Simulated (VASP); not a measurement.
Calculation: PBE GGA, VASP's PBE PAW potentials (set 64) (plane waves; VASP).

The input files of a VASP run:

KPOINTS:
```
Automatic mesh
0
Gamma
1 1 1
0 0 0
```

### POSCAR
```
Ti23O48
1
    9.3112496639     0.0000000000     0.0000000000
    0.0000000000     9.3112496639     0.0000000000
    0.0000000000     0.0000000000     8.9060270283
Ti O
23 48
Direct
  0.0007148528   0.9999979730   0.0021456691
  0.2544124911   0.2544740284   0.1710988128
  0.0000295645   0.9999937722   0.3329420699
  0.2548609718   0.2548780406   0.4953308970
  0.0012169022   0.9992746336   0.6646023934
  0.2479241458   0.2479832852   0.8330362833
  0.9999108868   0.4998077663   0.0004884388
  0.2554537599   0.7453481701   0.1682551763
  0.0001895252   0.5001490091   0.3332971798
  0.2548701690   0.7449884241   0.4974941140
  0.0004471721   0.5004189956   0.6662674385
  0.2552559582   0.7443644557   0.8338408210
  0.5001564295   0.0002770732   0.0003119295
  0.7450763418   0.2545090554   0.1686290722
  0.4998872756   0.9999654603   0.3333243593
  0.7463076426   0.2540101426   0.4976520694
  0.4991735755   0.9993533485   0.6661969316
  0.7448608881   0.2553810569   0.8333866745
  0.5006861827   0.4993836740   0.0127785535
  0.7454028535   0.7456827013   0.1709612146
  0.7456382956   0.7458252341   0.4954179550
  0.5002372968   0.5007536376   0.6548760391
  0.7527444654   0.7527822473   0.8333155122
  0.1512814155   0.1513837597   0.9987495204
  0.4024436665   0.0973558239   0.1660728567
  0.0977760014   0.4025917385   0.1662565189
  0.3483760172   0.3476998745   0.9975558712
  0.1500914198   0.1504289923   0.3333501353
  0.4026860916   0.0978625051   0.5002764317
  0.0980677494   0.4027325920   0.5002136971
  0.3431156797   0.3419786403   0.3330104532
  0.1515783783   0.1513492883   0.6673262141
  0.4015298923   0.0977783606   0.8332638441
  0.0975197513   0.4012720589   0.8331892372
  0.3475899902   0.3486992517   0.6691395026
  0.1490489723   0.6527807205   0.9983981847
  0.3937499613   0.6057611592   0.1506097075
  0.0978415809   0.9023443431   0.1653851169
  0.3471609822   0.8512175732   0.9980167055
  0.1506000174   0.6522167655   0.3335947018
  0.3960223138   0.6074147166   0.5143321249
  0.0981472539   0.9020794770   0.5008630820
  0.3475463993   0.8501362599   0.3331478239
  0.1493137415   0.6529231501   0.6682090000
  0.4011921153   0.5991991109   0.8332489451
  0.0992356297   0.9005681828   0.8334998707
  0.3467003158   0.8511615296   0.6684122515
  0.6532187069   0.1488909631   0.9981736488
  0.9026914988   0.0976524469   0.1652912010
  0.6071857961   0.3949606833   0.1521527109
  0.8514427980   0.3467249247   0.9982299471
  0.6523726051   0.1502969422   0.3331453758
  0.9025083389   0.0974582271   0.5017641003
  0.6058777228   0.3920439473   0.5180499259
  0.8499015665   0.3475729764   0.3336241430
  0.6526555863   0.1492022005   0.6681859388
  0.9008780699   0.0991668945   0.8327563341
  0.5991748581   0.4012808989   0.8338365626
  0.8513604007   0.3471086595   0.6683370699
  0.6523336755   0.6523992548   0.9971763253
  0.9023911586   0.5973398008   0.1662085063
  0.5975189470   0.9024519276   0.1661830569
  0.8489065040   0.8490209706   0.9992873568
  0.6576436409   0.6578173701   0.3332576205
  0.9022029502   0.5972550716   0.5002102172
  0.5974121001   0.9024505855   0.5003400447
  0.8500392507   0.8498541096   0.3330972795
  0.6527305087   0.6521047843   0.6692788110
  0.9027169953   0.5987684708   0.8333522906
  0.5988426648   0.9027583112   0.8330108817
  0.8490336727   0.8490285197   0.6672732492
```

**INCAR**
```
ALGO=Fast
EDIFF=1E-5
EDIFFG=-0.03
ENCUT=400
GGA=PE
IBRION=2
ISIF=2
ISMEAR=0
ISPIN=2
ISYM=0
LASPH=.TRUE.
LCHARG=.FALSE.
LMAXMIX=4
LORBIT=10
LREAL=Auto
LWAVE=.FALSE.
MAGMOM=71*0.0282
NELECT=378.0
NELM=100
NELMIN=4
NSW=120
NUPDOWN=2
PREC=Normal
SIGMA=0.05
SYSTEM=Ti23O48
```

POTCAR, in this order: Ti O (PBE.64 set). Program: vasp_gam.

The cell is charged, with a uniform compensating background. Its total moment is held at 2 μB by NUPDOWN, so this need not be the lowest spin state. The supercell is sampled at Γ alone, which is coarse: total energies, pressure and levels can be off, energies of defects by several tenths of an eV.

Problem. Predict the energy per atom (σ→0).

Solution. 
```
Property                       Result
---------------------  --------------
energy per atom (σ→0)  -8653 meV/atom
```

File OSZICAR:
```
...
RMM:   2    -0.614392231885E+03   -0.27560E-02   -0.31073E-02   912   0.483E-01    0.277E-01
RMM:   3    -0.614392738602E+03   -0.50672E-03   -0.67722E-03   984   0.210E-01    0.152E-01
RMM:   4    -0.614392825744E+03   -0.87142E-04   -0.15881E-03  1032   0.988E-02    0.171E-01
RMM:   5    -0.614392697333E+03    0.12841E-03   -0.49649E-04   951   0.588E-02    0.886E-02
RMM:   6    -0.614392657575E+03    0.39758E-04   -0.23257E-04   937   0.385E-02    0.564E-02
RMM:   7    -0.614392654202E+03    0.33727E-05   -0.10992E-04   869   0.267E-02    0.205E-02
RMM:   8    -0.614392653545E+03    0.65792E-06   -0.21371E-05   560   0.126E-02
   8 F= -.61439265E+03 E0= -.61436779E+03  d E =-.143666E-02  mag=     2.0000
```

The cell is a supercell with a defect, built from TiO2 (rutile): vac_Ti, charge +2.
